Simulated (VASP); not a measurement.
Data:

```xyz
4
Lattice="3.8873 0.0000 0.0000 0.0000 3.8873 0.0000 0.0000 0.0000 3.8873" Properties=species:S:1:pos:R:3 pbc="T T T"
Cu     0.0000     1.9437     1.9437
Cu     1.9437     0.0000     1.9437
Cu     1.9437     1.9437     0.0000
Au     0.0000     0.0000     0.0000
```

The numbers are results of revPBE GGA, VASP's PBE PAW potentials (set 64) (plane waves; VASP 6.6.1), not measurements. Settings: 520 eV cut-off, 8×8×8 Γ-centred mesh, first-order Methfessel-Paxton smearing of 0.10 eV, potentials Cu Au.

**Question.** Give the stress tensor in GPa (positive for a compressed cell).

**Answer.** 
```
-6.08   0.00   0.00
 0.00  -6.08   0.00
 0.00   0.00  -6.08
```
The pressure is its mean diagonal, -6.08 GPa.

The compound is Cu3Au in the L1_2 structure. This cell is one point of a volume scan, at 1.06 of the reference volume.
